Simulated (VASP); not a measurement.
# BAs3 in VASP: a series of runs

BAs3 is run at these levels: PBE; tasks: single point.

Program: VASP 6.6.1. These are calculated values, not measurements. Logs are shortened: lines on timing, memory, paths and dates and some standing lists are left out, and cuts for length are marked.

### Step 1. The cell of the first run

The cell holds a disordered packing, 20 atoms: a = 7.116 Å, b = 7.459 Å, c = 7.561 Å, α = 89.01°, β = 91.18°, γ = 88.09°.

### Step 2. Single point, PBE

File INCAR:

```
PREC = Accurate
ENCUT = 520
EDIFF = 1E-6
ISMEAR = -1
SIGMA = 0.3447
LREAL = Auto
LASPH = T
NELM = 100
ALGO = Normal
ISIF = 2
LWAVE = F
LCHARG = T
GGA = PE
LELF = T
LVHAR = T
NBANDS = 61
ISYM = 0
```

File KPOINTS:

```
Automatic mesh
0
Gamma
  1 1 1
  0.25 0.25 0.25
```

File POSCAR:

```
BAs3
1.0
    7.1150020000      0.1216840000     -0.0762260000
    0.1216840000      7.4579790000      0.0655730000
   -0.0762260000      0.0655730000      7.5605040000
B As
5 15
Direct
   -0.0051759986      0.4969208004      0.8949711377
    0.2472435859      0.5522861435      0.4632539485
    0.9342049872      0.5128339393      0.1286573818
    0.3392461917      0.3778426282      0.5347746798
    0.0584443407      0.6015576091      0.3090485821
    0.6636666736      0.4267896071      0.1934402496
    0.9825792825      0.3332906940      0.4516924027
    0.6051319395      0.9565991268      0.1322484206
    0.7394701868      0.6496658673     -0.0715398981
    1.0949220888      0.2908417857      0.7251547202
    0.5887890005      0.3666397580      0.5713812679
    0.1794033664      1.0207173769      0.8763320144
    0.3804691187      0.7480467856      0.0339892641
    0.9743732410      0.8623571314      0.3022278978
    0.2930319594      0.3517103225      0.2142116390
    0.1914504678      0.7641825969      0.5751876803
    0.3253327593      0.9840759932      0.3012690688
    0.8313630698      0.6677497465      0.5405552497
    0.6610648261      0.8827724301      0.7167087394
    0.6141116611      0.2116864550      0.9038064605
```

Potentials or basis: VASP PAW PBE potentials, release 64 (B, As).

Command:

```bash
> cat potpaw_PBE.64/B/POTCAR potpaw_PBE.64/As/POTCAR > POTCAR
> mpirun -np 1 vasp_std > vasp.out
```

OUTCAR:

```text
PREC = Accurate
   ENCUT = 520
   EDIFF = 1E-6
   ISMEAR = -1
   LREAL = Auto
   LASPH = T
   NELM = 100
   ISIF = 2
   GGA = PE
   ISYM = 0

 ion  position               nearest neighbor table
   1  0.995  0.497  0.895-   3 1.83  10 2.13   9 2.13
   2  0.247  0.552  0.463-   4 1.52   5 1.79  16 1.84  15 2.45   7 2.54
   3  0.934  0.513  0.129-   5 1.76   1 1.83   6 2.11   9 2.24
   4  0.339  0.378  0.535-   2 1.52  11 1.79  10 2.38  15 2.45
   5  0.058  0.602  0.309-   3 1.76   2 1.79  14 2.02   7 2.34  18 2.45
   6  0.664  0.427  0.193-   3 2.11   9 2.66  15 2.72  20 2.76
   7  0.983  0.333  0.452-  10 2.22   5 2.34   2 2.54  18 2.78  15 2.88
   8  0.605  0.957  0.132-  13 2.38  17 2.39  20 2.55
   9  0.739  0.650  0.928-   1 2.13   3 2.24  19 2.39   6 2.66  13 2.77
  10  0.095  0.291  0.725-   1 2.13   7 2.22  12 2.35   4 2.38
  11  0.589  0.367  0.571-   4 1.79  20 2.75  18 2.89
  12  0.179  0.021  0.876-  10 2.35  13 2.69
  13  0.380  0.748  0.034-   8 2.38  12 2.69  17 2.73   9 2.77
  14  0.974  0.862  0.302-   5 2.02  18 2.54  16 2.63  17 2.69
  15  0.293  0.352  0.214-   2 2.45   4 2.45   6 2.72  17 2.81   7 2.88
  16  0.191  0.764  0.575-   2 1.84  14 2.63  18 2.69  17 2.82
  17  0.325  0.984  0.301-   8 2.39  14 2.69  13 2.73  15 2.81  16 2.82
  18  0.831  0.668  0.541-  19 2.41   5 2.45  14 2.54  16 2.69   7 2.78  11 2.89
  19  0.661  0.883  0.717-   9 2.39  18 2.41  20 2.87
  20  0.614  0.212  0.904-   8 2.55  11 2.75   6 2.76  19 2.87

IMPORTANT INFORMATION: All symmetrisations will be switched off!
NOSYMM: (Re-)initialisation of all symmetry stuff for point group C_1.

----------------------------------------------------------------------------------------

                                     Primitive cell

  volume of cell :     401.0000

  direct lattice vectors                    reciprocal lattice vectors
     7.115002000  0.121684000 -0.076226000     0.140602950 -0.002306710  0.001437584
     0.121684000  7.457979000  0.065573000    -0.002306710  0.134132652 -0.001186602
    -0.076226000  0.065573000  7.560504000     0.001437584 -0.001186602  0.132291100

  length of vectors
     7.116450721  7.459259855  7.561172591     0.140629219  0.134157732  0.132304232

  position of ions in fractional coordinates (direct lattice)
     0.994824001  0.496920800  0.894971138
     0.247243586  0.552286143  0.463253948
     0.934204987  0.512833939  0.128657382
     0.339246192  0.377842628  0.534774680
     0.058444341  0.601557609  0.309048582
     0.663666674  0.426789607  0.193440250
     0.982579282  0.333290694  0.451692403
     0.605131939  0.956599127  0.132248421
     0.739470187  0.649665867  0.928460102
     0.094922089  0.290841786  0.725154720
     0.588789001  0.366639758  0.571381268
     0.179403366  0.020717377  0.876332014
     0.380469119  0.748046786  0.033989264
     0.974373241  0.862357131  0.302227898
     0.293031959  0.351710322  0.214211639
     0.191450468  0.764182597  0.575187680
     0.325332759  0.984075993  0.301269069
     0.831363070  0.667749747  0.540555250
     0.661064826  0.882772430  0.716708739
     0.614111661  0.211686455  0.903806461

  ion indices of the primitive-cell ions
   primitive index   ion index
                 1           1
                 2           2
                 3           3
                 4           4
                 5           5
                 6           6
                 7           7
                 8           8
                 9           9
                10          10
                11          11
                12          12
                13          13
                14          14
                15          15
                16          16
                17          17
                18          18
                19          19
                20          20

----------------------------------------------------------------------------------------

 KPOINTS: Automatic mesh

Automatic generation of k-mesh.
 Grid dimensions read from file:
 generate k-points for:    1    1    1

 Generating k-lattice:

  Cartesian coordinates                     Fractional coordinates (reciprocal lattice)
     0.140602950 -0.002306710  0.001437584     1.000000000 -0.000000000  0.000000000
    -0.002306710  0.134132652 -0.001186602    -0.000000000  1.000000000 -0.000000000
     0.001437584 -0.001186602  0.132291100     0.000000000  0.000000000  1.000000000

  Length of vectors
     0.140629219  0.134157732  0.132304232

  Shift w.r.t. Gamma in fractional coordinates (k-lattice)
     0.250000000  0.250000000  0.250000000

 Subroutine IBZKPT returns following result:
 ===========================================

 Found      1 irreducible k-points:

 Following reciprocal coordinates:
            Coordinates               Weight
  0.250000  0.250000  0.250000      2.000000
[... 60 lines left out ...]
  ext. energy  EPLUGINS =         0.00000000
  ---------------------------------------------------
  free energy    TOTEN  =       -89.67213096 eV

  energy without entropy =      -85.90430009  energy(sigma->0) =      -87.78821552

 E-fermi :   4.2335     XC(G=0):  -9.5643

 val. band max:        4.0721212466   @ k =   0.2500   0.2500   0.2500
 cond. band min:       4.4362606449   @ k =   0.2500   0.2500   0.2500
 fundamental gap:      0.3641393983
 Fermi energy:         4.2334610765

 k-point     1 :       0.2500    0.2500    0.2500
  band No.  band energies     occupation
      1     -10.6977      2.00000
      2      -9.8177      2.00000
      3      -9.4668      2.00000
      4      -9.0320      2.00000
      5      -8.4634      2.00000
      6      -7.9130      2.00000
      7      -7.6616      2.00000
      8      -6.9680      2.00000
      9      -6.7587      2.00000
     10      -6.3218      2.00000
     11      -6.0087      2.00000
     12      -5.8863      2.00000
     13      -5.3427      2.00000
     14      -4.8151      2.00000
     15      -4.3879      2.00000
     16      -3.8794      2.00000
     17      -3.2994      2.00000
     18      -2.5392      2.00000
     19      -1.7958      2.00000
     20      -1.5632      2.00000
     21      -0.9586      2.00000
     22      -0.7809      2.00000
     23      -0.6651      2.00000
     24      -0.4057      2.00000
     25      -0.2223      2.00000
     26      -0.0831      1.99999
     27       0.3058      1.99998
     28       0.4181      1.99997
     29       0.8624      1.99989
     30       0.9353      1.99986
     31       1.0931      1.99978
     32       1.2306      1.99967
     33       1.3252      1.99957
     34       1.6430      1.99891
     35       1.9175      1.99759
     36       2.2037      1.99447
     37       2.5344      1.98564
     38       2.6082      1.98224
     39       2.7242      1.97522
     40       3.0502      1.93743
     41       3.3071      1.87257
     42       3.4607      1.80790
     43       3.7620      1.59407
     44       3.9275      1.41678
     45       4.0721      1.22985
     46       4.4363      0.71403
     47       4.5758      0.54058
     48       4.7861      0.33503
     49       4.8150      0.31229
     50       5.1729      0.12297
     51       5.3160      0.08293
     52       5.5292      0.04555
     53       5.7118      0.02708
     54       5.9505      0.01364
     55       6.1681      0.00728
     56       6.4891      0.00287
     57       6.6074      0.00204
 [bands above 57 left out]

------------------------ aborting loop because EDIFF is reached ----------------------------------------

  FORCE on cell =-STRESS in cart. coord.  units (eV):
  Direction    XX          YY          ZZ          XY          YZ          ZX
  --------------------------------------------------------------------------------------
  -------------------------------------------------------------------------------------
  Total       17.9714384     16.4746381     13.7590524     -5.4781939     -6.0217991      3.0212243
  in kB       71.8040715     65.8236730     54.9736731    -21.8878766    -24.0598265     12.0711652
  external PRESSURE =      64.2004725 kB  Pullay stress =       0.0000000 kB

 VOLUME and BASIS-vectors are now :
 -----------------------------------------------------------------------------
  energy-cutoff  :      520.00
  volume of cell :      401.00
      direct lattice vectors                 reciprocal lattice vectors
     7.115002000  0.121684000 -0.076226000     0.140602950 -0.002306710  0.001437584
     0.121684000  7.457979000  0.065573000    -0.002306710  0.134132652 -0.001186602
    -0.076226000  0.065573000  7.560504000     0.001437584 -0.001186602  0.132291100

 POSITION                                       TOTAL-FORCE (eV/Angst)
 -----------------------------------------------------------------------------------
      7.07042      3.88577      6.72319        -0.991862     -0.197948      1.329630
      1.79103      4.17940      3.51980        -1.522518     -1.003728     -3.436903
      6.69947      3.94682      0.93513         1.667545     -0.008710     -1.072363
      2.41895      2.89429      4.04208        -2.846038     -1.640144      0.224934
      0.46547      4.51378      2.37155         0.541622     -1.541669     -0.950946
      4.75918      3.27643      1.43990         0.121798     -0.557549     -0.040554
      6.99718      2.63486      3.36198        -1.018292     -0.056841     -3.581506
      4.41184      7.21660      1.01647         1.527922      0.162263     -0.129797
      5.26961      4.99606      7.00586         1.018265     -0.751466     -0.295274
      0.65549      2.22819      5.49437         1.618891      0.794151      3.012372
      4.19029      2.84351      4.29909         3.758500     -0.839624      1.285052
      1.21218      0.23380      6.61319         0.280567     -1.025427      0.406838
      2.79547      5.62744      0.27703        -0.982591     -0.113068      0.186943
      7.01456      6.56982      2.26727        -0.665399      1.023140      0.096052
      2.11139      2.67275      1.62027        -0.703221      0.215266      0.288248
      1.41132      5.76027      4.38422        -0.522866      3.983073      2.668538
      2.41153      7.39856      2.31748        -0.564612     -0.073994      0.395014
      5.95520      5.11667      4.06729        -0.352692      0.407720      0.105842
      4.75626      6.71114      5.42618        -0.566283      1.189828     -0.613407
      4.32627      1.71275      6.80030         0.201265      0.034728      0.121287
 -----------------------------------------------------------------------------------
    total drift:                               -0.028070      0.027401     -0.011186

  FREE ENERGIE OF THE ION-ELECTRON SYSTEM (eV)
  ---------------------------------------------------
  free  energy   TOTEN  =       -89.6721309603 eV

  energy  without entropy=      -85.9043000867  energy(sigma->0) =      -87.78821552
```

It took 2.7 min on 1 thread of Intel Xeon 8259CL, shared host; peak memory 0.38 GiB.

What came out:

```yaml
Free_energy: -89.6721 eV
Pressure: 6.4 GPa
Largest_force: 4.823 eV/Å
```

Forces on the atoms (eV/Å):
```
B   -0.992 -0.198  1.330
B   -1.523 -1.004 -3.437
B    1.668 -0.009 -1.072
B   -2.846 -1.640  0.225
B    0.542 -1.542 -0.951
As   0.122 -0.558 -0.041
As  -1.018 -0.057 -3.582
As   1.528  0.162 -0.130
As   1.018 -0.751 -0.295
As   1.619  0.794  3.012
As   3.759 -0.840  1.285
As   0.281 -1.025  0.407
As  -0.983 -0.113  0.187
As  -0.665  1.023  0.096
As  -0.703  0.215  0.288
As  -0.523  3.983  2.669
As  -0.565 -0.074  0.395
As  -0.353  0.408  0.106
As  -0.566  1.190 -0.613
As   0.201  0.035  0.121
```

Stress tensor (GPa, compression positive):
```
 7.18 -2.19  1.21
-2.19  6.58 -2.41
 1.21 -2.41  5.50
```

Caveat: the k points lie up to 0.88 Å⁻¹ apart; the atoms stand as in a frame of molecular dynamics.

### Step 3. Single point, PBE

File INCAR:

```
SYSTEM = BAs3
  PREC = Accurate
  ENCUT = 520
  EDIFF = 1E-7
  ISMEAR = -1
  SIGMA = 0.2482
  LREAL = Auto
  LASPH = .TRUE.
  NELM = 80
  ALGO = Normal
  ISIF = 2
  LWAVE = .FALSE.
  LCHARG = .TRUE.
  GGA = PE
  LELF = .TRUE.
  LVHAR = .TRUE.
  NBANDS = 61
  ISYM = 0
```

KPOINTS is that of step 2.

File POSCAR:

```
BAs3
1.0
    7.1150020000      0.1216840000     -0.0762260000
    0.1216840000      7.4579790000      0.0655730000
   -0.0762260000      0.0655730000      7.5605040000
B As
5 15
Direct
    0.9593124177      0.4639950211      0.9559407683
    0.2233597206      0.5348669480      0.3619055010
    0.8832404383      0.5469865542      0.1297719486
    0.3001808873      0.3374326228      0.5148212499
    0.0189199054      0.5533784919      0.2774705894
    0.6464684497      0.4341995517      0.1935094455
    0.9728485539      0.3344112500      0.4473002071
    0.6379628576      0.9577536775      0.1228754822
    0.7316850979      0.6455619775      0.9200731846
    0.1124011189      0.2844312170      0.7270605081
    0.5954702960      0.3766142644      0.5836627547
    0.1301835917     -0.0025736203      0.8738008914
    0.4036777940      0.7537031750      0.0419138943
    0.9650135980      0.8696139801      0.3254767049
    0.3342393321      0.3754723302      0.2095018904
    0.1923298891      0.7629288109      0.5961978206
    0.3307346167      0.9684965758      0.2558181771
    0.8216412691      0.6688918457      0.5330557569
    0.6470424033      0.9145322819      0.6915611484
    0.6352844452      0.1825086260      0.9365371084
```

Potentials or basis: VASP PAW PBE potentials, release 64 (B, As).

Command:

```bash
> cat potpaw_PBE.64/B/POTCAR potpaw_PBE.64/As/POTCAR > POTCAR
> mpirun -np 1 vasp_std > vasp.out
```

Wall time 3 min (1 thread of Intel Xeon 8259CL, shared host); peak memory 0.38 GiB.

Results (log left out):

```
Free energy   : -87.2510 eV
Pressure      : 7.9 GPa
Largest force : 4.256 eV/Å
```

Forces on the atoms (eV/Å):
```
B    0.651 -1.170 -3.029
B   -0.315  0.900  4.066
B   -1.683  0.044 -1.381
B    0.749  1.656 -0.288
B    2.088  2.131  2.673
As   0.806 -1.228  0.962
As  -0.798 -1.161 -1.098
As   1.249 -1.833  2.616
As   0.469  0.077 -2.447
As   0.790  1.047  2.439
As  -0.947 -0.569 -0.273
As  -0.035 -1.072 -0.474
As  -1.955 -1.027 -1.223
As   0.440 -0.002  0.055
As  -1.006 -2.089 -2.382
As   0.136  0.304 -0.079
As  -1.051  0.467  1.860
As  -0.158  0.438  0.849
As  -0.273  0.005 -0.035
As   0.845  3.081 -2.812
```

Stress tensor (GPa, compression positive):
```
 9.64  0.66  0.49
 0.66  4.35 -1.50
 0.49 -1.50  9.85
```

Levels at points of the mesh, in eV from the Fermi level:
| k point | band 42 | band 43 | band 44 | band 45 | band 46 | band 47 | band 48 | band 49 |
| --- | --- | --- | --- | --- | --- | --- | --- | --- |
| (0.25, 0.25, 0.25) | -0.73 | -0.50 | -0.30 | -0.18 | 0.08 | 0.38 | 0.55 | 0.70 |

Caveat: the k points lie up to 0.88 Å⁻¹ apart; the atoms stand as in a frame of molecular dynamics.

### Step 4. Single point, PBE

File INCAR:

```
SYSTEM = BAs3
ALGO = Normal
EDIFF = 1E-6
ENCUT = 520
GGA = PE
ISIF = 2
ISMEAR = -1
ISYM = 0
LASPH = .True.
LCHARG = .False.
LREAL = Auto
LWAVE = .False.
NBANDS = 61
NELM = 60
PREC = Accurate
SIGMA = 0.2482
```

KPOINTS is that of step 3.

File POSCAR:

```
BAs3
1.0
    7.1150020000      0.1216840000     -0.0762260000
    0.1216840000      7.4579790000      0.0655730000
   -0.0762260000      0.0655730000      7.5605040000
B As
5 15
Direct
    0.9560900314      0.4042719070      0.9037980268
    0.1699927504      0.5405475182      0.4540674200
    0.9176613817      0.5498759005      0.1030969158
    0.3592601886      0.4097354402      0.4665102201
    0.0013613742      0.6247765261      0.2978837523
    0.6505576763      0.4352292517      0.1974733591
    0.9534374592      0.3252684309      0.4254767800
    0.6734408110      0.9455309671      0.1439759039
    0.7403877874      0.6622038109      0.8909846631
    0.1296009187      0.2868349441      0.7616038999
    0.6000258520      0.3796265728      0.5942147927
    0.0757420999     -0.0396370402      0.8612021946
    0.4018726014      0.7473484520      0.0386969256
    0.9594683510      0.8809577094      0.3465444096
    0.3395396985      0.3806830861      0.1914658363
    0.1966238642      0.7574589055      0.6217408255
    0.3212521100      0.9789936550      0.2289149258
    0.8239021302      0.6715403444      0.5241258848
    0.6377515284      0.9407350971      0.6645607787
    0.6787857079      0.1812789337      0.9550601542
```

Command:

```bash
> cat potpaw_PBE.64/B/POTCAR potpaw_PBE.64/As/POTCAR > POTCAR
> mpirun -np 1 vasp_std > vasp.out
```

It took 2.6 min on 1 thread of Intel Xeon 8259CL, shared host; peak memory 0.38 GiB.

The run converged. Its results:

- Free energy: -90.1402 eV
- Pressure: 4.2 GPa
- Largest force: 4.043 eV/Å

Forces on the atoms (eV/Å):
```
B   -1.893  1.614  3.188
B    0.085 -0.534 -1.055
B    0.048 -1.127 -1.913
B   -0.754  0.340 -0.852
B    1.000 -1.894 -1.174
As   2.121 -0.119 -0.240
As   0.300 -0.369  0.828
As  -0.498 -1.668  1.436
As   0.790 -0.308 -0.164
As   1.030 -1.085 -1.042
As   0.245 -0.480  0.777
As  -0.236  0.196 -0.184
As  -0.863 -0.761 -1.103
As   1.503  3.135 -0.480
As  -2.264 -0.209 -0.219
As   0.489  0.977  0.366
As   0.134  0.661  0.941
As  -1.884 -0.763  2.474
As  -0.198  0.311  0.522
As   0.847  2.082 -2.105
```

Stress tensor (GPa, compression positive):
```
 4.96  0.44 -3.43
 0.44  2.81 -1.41
-3.43 -1.41  4.70
```

Levels at points of the mesh, in eV from the Fermi level:
```csv
k point,band 42,band 43,band 44,band 45,band 46,band 47,band 48,band 49
"(0.25, 0.25, 0.25)",-0.70,-0.49,-0.31,-0.07,0.12,0.22,0.42,0.93
```

Caveat: the k points lie up to 0.88 Å⁻¹ apart; the atoms stand as in a frame of molecular dynamics.

### Step 5. The runs side by side

| cell | smearing | pressure (GPa) | largest force (eV/Å) |
| --- | --- | --- | --- |
| as given, atomic positions A | fermi-dirac 0.3447 eV | 6.4 | 4.82 |
| as given, atomic positions B | fermi-dirac 0.2482 eV | 7.9 | 4.26 |
| as given, atomic positions C | fermi-dirac 0.2482 eV | 4.2 | 4.04 |

Alike in all rows: task single point; level PBE; potentials or basis VASP PAW PBE potentials, release 64 (B, As); no spin polarisation; k mesh 1 × 1 × 1, shifted; cutoff (eV) 520.

Caveats: all runs use coarse meshes; the atoms stand as in a frame of molecular dynamics.

Total energies depend on the potentials used, so only differences within one code and one set of settings carry meaning.
